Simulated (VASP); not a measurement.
Computed with PBE GGA, VASP's PBE PAW potentials (set 64) (plane waves; VASP 6.6.1).

VASP ran on this input.

File POSCAR:
```
Ni3Fe
7.2990760
  0.4926501656   0.0000000000   0.0000000000
  0.0000000000   0.5000000000   0.0000000000
  0.0000000000   0.0000000000   0.4916281184
Fe Ni
1 3
Cartesian
  0.0000000000   0.0000000000   0.0000000000
  0.0000000000   0.2500000000   0.2458140592
  0.2463250828   0.0000000000   0.2458140592
  0.2585950278   0.2500000000   0.0000000000
```

INCAR:
```
SYSTEM  =  Ni3Fe
PREC  =  Accurate; ENCUT  =  400; LREAL  =  .FALSE.
LASPH  =  .TRUE.
EDIFF  =  1E-6; NELM  =  100; ALGO  =  Normal
LMAXMIX  =  4
ISMEAR  =  1; SIGMA  =  0.1
GGA  =  PE
MAGMOM  =  3.0 0.7 0.7 0.7
ISPIN  =  2
ISIF  =  2
LWAVE  =  .FALSE.; LCHARG  =  .FALSE.; LORBIT  =  10
```

### KPOINTS
```
kpoints
0
Gamma
 8 8 8
```

POTCAR, in this order: Fe Ni (PBE.64 set). Program: vasp_std.

Output of the run:

OUTCAR:
```
 ion  position               nearest neighbor table
   1  0.000  0.000  0.000-   4 2.50   4 2.50   3 2.54   3 2.54   3 2.54   3 2.54   2 2.56   2 2.56
                             2 2.56   2 2.56   4 2.63   4 2.63
   2  0.000  0.500  0.500-   4 2.48   4 2.48   1 2.56   1 2.56   1 2.56   1 2.56   3 2.56   3 2.56
                             3 2.56   3 2.56   4 2.60   4 2.60
   3  0.500  0.000  0.500-   1 2.54   1 2.54   1 2.54   1 2.54   4 2.56   4 2.56   4 2.56   4 2.56
                             2 2.56   2 2.56   2 2.56   2 2.56
   4  0.525  0.500  0.000-   2 2.48   2 2.48   1 2.50   1 2.50   3 2.56   3 2.56   3 2.56   3 2.56
                             2 2.60   2 2.60   1 2.63   1 2.63
  LATTYP: Found a simple orthorhombic cell.
 ALAT       =     3.5884310000
 B/A-ratio  =     1.0020789030
 C/A-ratio  =     1.0170288909
 Subroutine PRICEL returns:
 Original cell was already a primitive cell.
 Subroutine GETGRP returns: Found  4 space group operations
The static configuration has the point symmetry C_2v.
The dynamic configuration has the point symmetry C_2v.
The overall configuration has the point symmetry C_2v.
 Subroutine INISYM returns: Found  4 space group operations
 Subroutine IBZKPT returns following result:
 Found    125 irreducible k-points:

 Following reciprocal coordinates:
            Coordinates               Weight
  0.000000  0.000000  0.000000      1.000000
  0.125000  0.000000  0.000000      2.000000
  0.250000  0.000000  0.000000      2.000000
  0.375000  0.000000  0.000000      2.000000
  0.500000  0.000000  0.000000      1.000000
  0.000000  0.125000  0.000000      2.000000
  0.125000  0.125000  0.000000      4.000000
  0.250000  0.125000  0.000000      4.000000
  0.375000  0.125000  0.000000      4.000000
  0.500000  0.125000  0.000000      2.000000
  0.000000  0.250000  0.000000      2.000000
  0.125000  0.250000  0.000000      4.000000
  0.250000  0.250000  0.000000      4.000000
  0.375000  0.250000  0.000000      4.000000
  0.500000  0.250000  0.000000      2.000000
...
```

File OSZICAR:
```
       N       E                     dE             d eps       ncg     rms          rms(c)
DAV:   1     0.216107013449E+03    0.21611E+03   -0.14568E+04 13376   0.166E+03
DAV:   2    -0.170771164369E+02   -0.23318E+03   -0.22425E+03 13020   0.330E+02
DAV:   3    -0.289072667821E+02   -0.11830E+02   -0.11225E+02 13488   0.103E+02
DAV:   4    -0.290657953723E+02   -0.15853E+00   -0.15810E+00 14188   0.123E+01
DAV:   5    -0.290702024869E+02   -0.44071E-02   -0.44064E-02 17540   0.166E+00    0.197E+01
DAV:   6    -0.268194691651E+02    0.22507E+01   -0.41187E+01 13840   0.102E+02    0.251E+01
DAV:   7    -0.300077607154E+02   -0.31883E+01   -0.25574E+01 15374   0.126E+02    0.282E+01
DAV:   8    -0.247115557088E+02    0.52962E+01   -0.16962E+01 16210   0.551E+01    0.680E+00
DAV:   9    -0.250129492146E+02   -0.30139E+00   -0.11822E+00 18000   0.255E+01    0.598E+00
DAV:  10    -0.249225981309E+02    0.90351E-01   -0.47439E-01 15056   0.239E+01    0.323E+00
DAV:  11    -0.248854517229E+02    0.37146E-01   -0.17706E-01 18748   0.114E+01    0.144E+00
DAV:  12    -0.248882248108E+02   -0.27731E-02   -0.45103E-02 18214   0.275E+00    0.125E+00
DAV:  13    -0.248909100183E+02   -0.26852E-02   -0.11250E-02 15290   0.337E+00    0.988E-01
DAV:  14    -0.248897813839E+02    0.11286E-02   -0.61012E-03 16354   0.259E+00    0.308E-01
DAV:  15    -0.248900314337E+02   -0.25005E-03   -0.21628E-03 18050   0.739E-01    0.760E-02
DAV:  16    -0.248900737498E+02   -0.42316E-04   -0.20872E-04 14570   0.177E-01    0.758E-02
DAV:  17    -0.248900638713E+02    0.98785E-05   -0.42185E-05 16178   0.164E-01    0.220E-02
DAV:  18    -0.248900641719E+02   -0.30057E-06   -0.77924E-06 14004   0.554E-02
   1 F= -.24890064E+02 E0= -.24889399E+02  d E =-.199639E-02  mag=     4.9625
```

OUTCAR:
```
------------------------ aborting loop because EDIFF is reached ----------------------------------------
  FORCE on cell =-STRESS in cart. coord.  units (eV):
  Direction    XX          YY          ZZ          XY          YZ          ZX
  --------------------------------------------------------------------------------------
  Total       -2.6064015     -3.1152148     -2.5486266      0.0000000      0.0000000      0.0000000
  in kB      -88.6753472   -105.9862611    -86.7097208      0.0000000      0.0000000      0.0000000
  external PRESSURE =     -93.7904430 kB  Pullay stress =       0.0000000 kB
  volume of cell :       47.09
      direct lattice vectors                 reciprocal lattice vectors
     3.595891000  0.000000000  0.000000000     0.278095193  0.000000000  0.000000000
     0.000000000  3.649538000  0.000000000     0.000000000  0.274007285  0.000000000
     0.000000000  0.000000000  3.588431000     0.000000000  0.000000000  0.278673325
 POSITION                                       TOTAL-FORCE (eV/Angst)
 -----------------------------------------------------------------------------------
      0.00000      0.00000      0.00000         0.213800      0.000000      0.000000
      0.00000      1.82477      1.79422         0.320002      0.000000      0.000000
      1.79795      0.00000      1.79422         0.046253      0.000000      0.000000
      1.88750      1.82477      0.00000        -0.580054      0.000000      0.000000
 -----------------------------------------------------------------------------------
    total drift:                               -0.000673     -0.000000      0.000017
  FREE ENERGIE OF THE ION-ELECTRON SYSTEM (eV)
  ---------------------------------------------------
  free  energy   TOTEN  =       -24.8900641719 eV

  energy  without entropy=      -24.8880677852  energy(sigma->0) =      -24.88939871

 total charge

# of ion       s       p       d       tot
------------------------------------------
    1        0.455   0.460   6.069   6.984
    2        0.483   0.464   8.297   9.243
    3        0.482   0.463   8.295   9.240
    4        0.484   0.464   8.298   9.245
--------------------------------------------------
tot          1.904   1.851  30.958  34.713

 magnetization (x)

# of ion       s       p       d       tot
------------------------------------------
    1        0.014  -0.000   2.969   2.983
    2       -0.015  -0.043   0.731   0.674
    3       -0.015  -0.042   0.742   0.684
    4       -0.015  -0.043   0.733   0.675
--------------------------------------------------
tot         -0.031  -0.128   5.175   5.016
```
(Selected blocks of OUTCAR.)

**OUTCAR**
```
 val. band max:        7.8622816771   @ k =   0.1250   0.1250   0.5000

 cond. band min:       7.8655408009   @ k =   0.2500   0.2500   0.5000


 Fermi energy:         7.8651902026

 spin component 1

 k-point     1 :       0.0000    0.0000    0.0000
  band No.  band energies     occupation
      1      -0.8316      1.00000
      2       2.8557      1.00000
      3       2.8569      1.00000
      4       3.5412      1.00000
      5       3.5446      1.00000
      6       3.5576      1.00000
      7       3.5582      1.00000
      8       5.2114      1.00000
      9       5.2934      1.00000
     10       5.2987      1.00000
     11       6.1364      1.00000
     12       6.2242      1.00000
     13       6.9715      1.00000
     14       7.0051      1.00000
     15       7.0284      1.00000
     16       7.0356      1.00000
     17       7.0496      1.00000
     18       7.0910      1.00000
     19       7.1633      1.00000
     20       7.1654      1.00000
     21       7.2262      1.00000
     22       9.8493     -0.00000
     23      10.2094      0.00000
     24      10.2199      0.00000
     25      16.0135      0.00000
     26      16.3191      0.00000

 k-point     2 :       0.1250    0.0000    0.0000
  band No.  band energies     occupation
      1      -0.6366      1.00000
      2       2.9146      1.00000
      3       2.9431      1.00000
      4       3.5965      1.00000
      5       3.6048      1.00000
      6       3.6224      1.00000
      7       3.6255      1.00000
      8       5.2342      1.00000
      9       5.2605      1.00000
     10       5.3370      1.00000
     11       6.1092      1.00000
     12       6.2002      1.00000
     13       6.7136      1.00000
     14       6.7759      1.00000
     15       6.9042      1.00000
     16       6.9400      1.00000
     17       6.9897      1.00000
     18       7.0145      1.00000
     19       7.0494      1.00000
     20       7.0807      1.00000
...
```

The compound is Ni3Fe in the L1_2 structure. The cell was not relaxed at this level, atoms are displaced from their ideal sites.
